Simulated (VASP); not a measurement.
A cell of AlN (wurtzite) near equilibrium:

```yaml
crystal:
  lattice:
    - [1.56509, -2.71082, 0.00000]
    - [1.56509, 2.71082, 0.00000]
    - [0.00000, 0.00000, 5.01173]
  atoms:
    - { symbol: Al, position: [0.66667, 0.33333, 0.50005] }
    - { symbol: Al, position: [0.33333, 0.66667, 0.00005] }
    - { symbol: N, position: [0.66667, 0.33333, 0.88195] }
    - { symbol: N, position: [0.33333, 0.66667, 0.38195] }
```

Method: PBE GGA, VASP's PBE PAW potentials (set 64) (plane waves; VASP).

```tsv
run	ΔE (meV/atom)	σxx	σyy	σzz	largest shear component, with its sign (GPa)
as it is	0.0	-0.25	-0.25	0.04	0.00
after one change	0.8	-0.27	-0.32	0.12	1.69
```
Stress is in GPa, positive when the cell is compressed.

Q: Which change was made?
A) uniaxial strain of -2.0 % along x with the ions relaxed
B) shear strain γ_yz = -1.5 % with the ions relaxed
C) uniaxial strain of +0.5 % along y with the ions relaxed
D) shear strain γ_xy = -4.0 %

A: B, shear strain γ_yz = -1.5 % with the ions relaxed

The compound is AlN in the wurtzite structure.
